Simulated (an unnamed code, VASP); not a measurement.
## Ti2CClO (Ti2CCl2 MXene under Ti2CO2 MXene, AA'): VASP beside the unnamed code

Aim: how closely do two programs agree when they are given the same cell, functional and k mesh? The structure shown is the end of the unnamed-code relaxation below.

Calculated with the unnamed code; plane waves, with VASP 6.6.1 beside it; PBEsol with D3(BJ).

### Step 1. Starting point

The cell holds 10 atoms: 2 Cl, 4 Ti, 2 C and 2 O. Its edges and angles: a = 3.059 Å, b = 3.059 Å, c = 50.729 Å, α = 90.0°, β = 90.0°, γ = 120.0°. Vacuum lies along c. The height across the vacuum is the one that the program set for its solve, not the one typed.

Coordinates:

```cif
data_structure
_symmetry_space_group_name_H-M 'P 1'
_symmetry_Int_Tables_number 1
_cell_length_a 3.0587
_cell_length_b 3.0587
_cell_length_c 50.7293
_cell_angle_alpha 90.000
_cell_angle_beta 90.000
_cell_angle_gamma 120.000
_cell_volume 411.03
loop_
_atom_site_label
_atom_site_type_symbol
_atom_site_fract_x
_atom_site_fract_y
_atom_site_fract_z
_atom_site_occupancy
Cl1 Cl 0.33333 0.66667 0.18598 1
Cl2 Cl 0.66667 0.33333 0.29613 1
Ti3 Ti 0.66667 0.33333 0.21925 1
Ti4 Ti 0.33333 0.66667 0.26335 1
Ti5 Ti 0.66667 0.33333 0.36555 1
Ti6 Ti 0.00000 0.00000 0.41597 1
C7 C 0.00000 0.00000 0.24123 1
C8 C 0.33333 0.66667 0.39062 1
O9 O 0.00000 0.00000 0.34804 1
O10 O 0.66667 0.33333 0.43320 1
```

### Step 2. The unnamed code: relaxation, PBEsol with D3(BJ)

The unnamed code runs on its default PAW (the set named soft_2) files.

This run makes the geometry at which the two programs are then compared.

input.yaml

```yaml
crystal:
  lattice:
    - [3.10024, 0.0, 0.0]
    - [-1.55012, 2.6848865978, 0.0]
    - [0.0, 0.0, 31.4646722297]
  atoms:
    - { symbol: Cl, position: [0.3333333333, 0.6666666667, 0.2860350788] }
    - { symbol: Ti, position: [0.6666666667, 0.3333333333, 0.3396677333] }
    - { symbol: C, position: [0.0, 0.0, 0.3785453703] }
    - { symbol: Ti, position: [0.3333333333, 0.6666666667, 0.4174230074] }
    - { symbol: Cl, position: [0.6666666667, 0.3333333333, 0.4710556619] }
    - { symbol: O, position: [0.0, 0.0, 0.5664006882] }
    - { symbol: Ti, position: [0.6666666667, 0.3333333333, 0.6013051676] }
    - { symbol: C, position: [0.3333333333, 0.6666666667, 0.6401828047] }
    - { symbol: Ti, position: [0.0, 0.0, 0.6790604417] }
    - { symbol: O, position: [0.6666666667, 0.3333333333, 0.7139649212] }
  periodic: [true, true, false]
kpoints:
  mp_grid: { grid: [12, 12, 1] }
hamiltonian:
  xc: pbesol
  dispersion: d3bj
scf:
  occupations: { method: fermi_dirac, width: 0.05 }
  convergence: { dr2_threshold: 1.0e-09 }
relax:
  f_tol: 0.004
  max_steps: 90
  cell: {}
output:
  write_potential: true
  write_density: true
  volumetric_format: npy
```

The run is started by

```
$ dft run input.yaml --threads 4 --pin off --max-ram 6144MiB --backend cpu --events-out ev --progress --plain --runs-dir out
```

Numbers of over 12 decimals in the logs are rounded to 6 here.

The program printed:

```text
Warning: crystal.periodic: the lattice vector that does not repeat stood 0.000° off the slab's normal, 31.465 Å along it as the deck builds it. The run solves the slab on a vector along the normal, 50.729 Å long, with every atom where it was (on the deck's vector they left 18.00 Å outside them, and the widest stretch free of ions among them is 3.00 Å). A fractional position that the run reports is one of the run's ce [...]
Warning: relax.cell: scf.convergence.dr2_threshold = 1e-9 eV is looser than the 1.81623071488e-10 eV advised for a relaxation that steers and ends on the stress (1e-10 eV for each atom of the cell: 10, times the square of relax.cell.stress_2d_tol = 0.05 N/m over 23.5 Å (the atoms' height at the walk's start and 5 Å past either face), 2.131e-2 GPa, over a crystal's default 0.05). What an SCF threshold leaves in a stress goes as its square root, and in the free energy as the threshold itself, and one threshold admits the most on a small cell: [figures from the program's tests cut] Set scf.convergence.dr2_threshold to 1.81623071488e-10 eV or tighter. [rest of the remark cut]
crystal.periodic: the lattice vector that does not repeat stood 0.000° off the slab's normal, 31.465 Å along it as the deck builds it. The run solves the slab on a vector along the normal, 50.729 Å long, with every atom where it was (on the deck's vector they left 18.00 Å outside them, and the widest stretch free of ions among them is 3.00 Å). A fractional position that the run reports is one of the run's cell, which [...]
Engine: dft, aarch64-unknown-linux-gnu
Pseudopotentials: kind: paw
[...]
SCF iter   4: F=—  HF=-13647.411112 eV  |F-HF|=—  |Δ(HF+E_count)|=  5.71e-10  Δρ=1.78e-6  dr2=1.02e-8  ethr=3.44e-11  ⟨swp⟩=2.7  Hψ=1601  notcnv=0
SCF iter   5: F=—  HF=-13647.411112 eV  |F-HF|=—  |Δ(HF+E_count)|=   1.67e-9  Δρ=7.49e-7  dr2=1.71e-9  ethr=1.24e-11  ⟨swp⟩=3.2  Hψ=1949  notcnv=0
SCF iter   6: F=-13647.411112 eV  HF=-13647.411112 eV  |F-HF|=4.09e-10  |Δ(HF+E_count)|=  6.51e-10  Δρ=1.50e-7  dr2=1.10e-10  ethr=1.22e-12  ⟨swp⟩=15.8  Hψ=8317  notcnv=0
SCF 11 converged in 6 iterations: F = -13647.411112 eV  dr2 = 1.10e-10
relax step  11: F+E_penalty+E_count = -13647.41111176 eV  Δ(F+E_penalty+E_count) = +1.248e-4 eV  max|allowed force component| = 6.699e-4 eV/Å  Δτ_max = 0.0000 Å  P = -0.001 N/m  Ω = 411.034 Å³  fix = [c, alpha, beta]  reactions: c -0.000 N/m  stress off target by 9.07e-4 N/m on what of the cell is left free  SCF on the basis re-selected at this cell (its energy is not comparable with the rows above)  (6 SCF iters)
basis re-selected at this cell: Δ(F+E_penalty+E_count) = +1.248e-4 eV, ΔP = -0.001 N/m vs the last step (what re-selecting the basis moved, of the pressure what is left beyond the Pulay correction that the steps carried, after the strain that the cell walked since its last selection, with what the two solves' SCF thresholds leave and, on support functions, any second-order correction that the steps lacked; it is no m [...]
WARN: The output density's exchange-correlation potential varies sharply where the density is thin. Do not read a vacuum level from v_tot or v_xc, or from such a field of the output density. On a cell that repeats whose density bears no net charge and no dipole along the vacuum's axis use v_es (v_loc + v_h of the components); under efield.dipole_correction with no amplitude use v_es + v_field, which holds any externa [...]
SCF converged after 6 iterations
Free energy (F): -13647.411112 eV
Harris-Foulkes:  -13647.411112 eV  (|F-HF|=4.09e-10)
Internal energy: -13647.386821 eV  (E = F + TS)
E sigma→0 (E₀):  -13647.398966 eV
Entropy (-TS):   -0.024291 eV (-2.429 meV/atom)
Fermi energy:    -4.852439 eV
--- Per-component energies (eV) ---
  E_band       = -2016.467806
  E_kinetic    = 1950.915692
  E_local      = -596456.657168  (includes V_loc(G=0)·N_el)
  E_nonlocal   = 234.821651
  E_hartree    = 297027.127070
  E_xc         = -849.010862
  E_vxc        = -1046.674385  (∫ρ·V_xc dr)
  E_paw        = -5863.441104  (= ΣΔE_a)
  E_vpaw       = -753.134975  (= ΣTr[D̂ρ^β])
  E_aug_tail   = 0.005669  (compensation charges beyond the density's cutoff)
  E_ewald      = 290310.705506
  E_disp       = -2.680452  (pairwise vdW)
  E_core_change = 0.827178  (= ΣΔE_core)
  E_smearing   = -0.024291  (= −TS)
  E_closure    = -0.000000  (closes the sum)
  Σ components = -13647.411112   (vs F -13647.411112, Δ=0.00e0)
--- Forces (eV/Å), atoms counted from 1 ---
  atom   1  Cl     0.00000000     0.00000000     0.00002497
  atom   2  Ti     0.00000000    -0.00000000    -0.00025297
  atom   3  C      0.00000000     0.00000000    -0.00016510
  atom   4  Ti     0.00000000     0.00000000     0.00066979
  atom   5  Cl     0.00000000     0.00000000    -0.00036033
  atom   6  O     -0.00000000    -0.00000000    -0.00020412
  atom   7  Ti     0.00000000    -0.00000000     0.00000668
  atom   8  C      0.00000000     0.00000000    -0.00003039
  atom   9  Ti    -0.00000000     0.00000000     0.00059331
  atom  10  O     -0.00000000     0.00000000    -0.00028314
  max |Σ_I F_I| component: 1.31e-6 eV/Å
--- 2D stress c σ (N/m, compression-positive) ---
       -0.000907       0.000000      -0.000000
       -0.000000      -0.000907      -0.000000
       -0.000000      -0.000000      -0.000000
  P = ½ c Tr σ = -0.0009 N/m
--- Band table (eV; the first three rows and the last of 19) ---
  k-point 0: bands = ["-62.5940", "-62.5636", "-61.8679", "-61.7802", "-39.0724", "-38.8607", "-38.7653", "-38.7653", "-38.7457", "-38.7457", "-38.5629", "-38.1300", "-38.0586", "-38.0586", "-37.9971", "-37.9971", "-24.0018", "-23.8886", "-22.6735", "-22.5833", "-16.5319", "-16.0930", "-12.1501", "-11.1915", "-10.5345", "-10.3171", "-10.3171", "-9.9299", "-9.9299", "-9.4855", "-8.7907", "-8.7907", "-8.3770", "-7.8818", "-7.8818", "-6.6637", "-6.6637", "-6.1407", "-5.2540", "-5.2540", "-4.8789", "-4.8789", "-4.8491", "-4.6183", "-4.6183", "-3.6993", "-3.6993", "-3.6517", "-3.2099", "-3.2099", "-3.1124"]
  k-point 1: bands = ["-62.5898", "-62.5604", "-61.8631", "-61.7780", "-39.0631", "-38.8692", "-38.7870", "-38.7766", "-38.7733", "-38.7504", "-38.5536", "-38.1507", "-38.0687", "-38.0679", "-38.0210", "-37.9992", "-23.9588", "-23.8533", "-22.5978", "-22.5128", "-16.4533", "-16.0643", "-12.0323", "-11.1479", "-10.6407", "-10.3213", "-10.2590", "-10.0315", "-9.8941", "-9.3899", "-8.8291", "-8.7617", "-8.5307", "-8.1021", "-7.9546", "-7.1915", "-6.8541", "-6.0838", "-5.9539", "-5.7301", "-5.0334", "-4.7113", "-4.6794", "-4.3831", "-4.1431", "-3.8389", "-3.6731", "-3.3244", "-3.2626", "-3.1797", "-3.1035"]
  k-point 2: bands = ["-62.5785", "-62.5517", "-61.8498", "-61.7723", "-39.0372", "-38.9226", "-38.8646", "-38.8107", "-38.7940", "-38.7641", "-38.5290", "-38.2189", "-38.0950", "-38.0944", "-38.0706", "-38.0069", "-23.8470", "-23.7601", "-22.3841", "-22.3125", "-16.2385", "-15.9635", "-11.7174", "-11.0917", "-10.7790", "-10.3906", "-10.1378", "-10.1058", "-9.8036", "-9.4391", "-9.1604", "-9.0403", "-8.7157", "-8.2960", "-8.1578", "-8.0337", "-7.2005", "-7.1100", "-6.3045", "-6.0566", "-5.4881", "-4.5149", "-4.3672", "-4.3378", "-3.8433", "-3.5574", "-3.4109", "-3.3040", "-3.1059", "-3.0327", "-2.9049"]
  k-point 18: bands = ["-62.5178", "-62.5165", "-61.7700", "-61.7604", "-39.1291", "-39.1241", "-39.0596", "-38.9893", "-38.8533", "-38.8441", "-38.4208", "-38.4180", "-38.4088", "-38.2192", "-38.1361", "-38.1297", "-23.4204", "-23.3722", "-21.1685", "-21.1364", "-15.1207", "-14.7356", "-11.5015", "-11.4866", "-11.2644", "-11.2534", "-10.5448", "-10.5217", "-10.4351", "-10.1752", "-10.1313", "-9.9933", "-9.3101", "-9.2227", "-9.1211", "-9.1088", "-8.2128", "-8.1017", "-7.9411", "-7.8544", "-4.3820", "-4.0794", "-3.8437", "-3.7501", "-3.6705", "-3.5778", "-2.9719", "-2.7952", "-2.6038", "-2.5838", "-2.3965"]
  the weakly bound empty levels are not read free of the cell's end (no_gap_told)
--- Relaxed structure (9 steps of the walk, 9 accepted, 2 SCFs on fresh bases) ---
  F+E_penalty+E_count = -13647.41111176 eV   max|allowed force component| = 6.699e-4 eV/Å   (the final SCF, on the basis selected at the relaxed cell)
  cell:  # Å, volume = 411.0338 Å³
    - [3.058749, 0, 0]
    - [-1.529374, 2.648954, 0]
    - [0, 0, 50.729344]
  atoms:
    - { symbol: Cl, position: [0.333333, 0.666667, 0.185975] }
    - { symbol: Ti, position: [0.666667, 0.333333, 0.219246] }
    - { symbol: C, position: [2.900309023418297e-17, -2.0909200294901385e-17, 0.241233] }
    - { symbol: Ti, position: [0.333333, 0.666667, 0.263349] }
    - { symbol: Cl, position: [0.666667, 0.333333, 0.296133] }
    - { symbol: O, position: [1.1361996033090753e-17, -2.090920029490432e-17, 0.348039] }
    - { symbol: Ti, position: [0.666667, 0.333333, 0.365548] }
    - { symbol: C, position: [0.333333, 0.666667, 0.390622] }
    - { symbol: Ti, position: [7.825068844511844e-18, -2.0909200294904365e-17, 0.415968] }
    - { symbol: O, position: [0.666667, 0.333333, 0.433198] }
```

Run time: 2.6 min. Hardware: 4 threads of Arm Neoverse V2, shared host.

Reading the cycles: dr2 is the Hartree energy of the density residual (eV), the measure of convergence; HF is the Harris–Foulkes estimate of the energy, which meets the free energy F at convergence.

(Continued in part 2 of 2.)

[Lines on the potential files, build, host, timing and source positions are cut from VASP's logs without a mark.]

[Logs are printed without paths, hosts, clocks, repeated set-up lines and the standing remarks that a program may print on its own settings, such as how far it seeks lower states.]

[Hosts, paths, dates, database ids (printed as entryN), source tags and the programs' standing remarks are cut or masked in the printed files.]

[VASP runs that did not converge can be left out without a line of their own.]
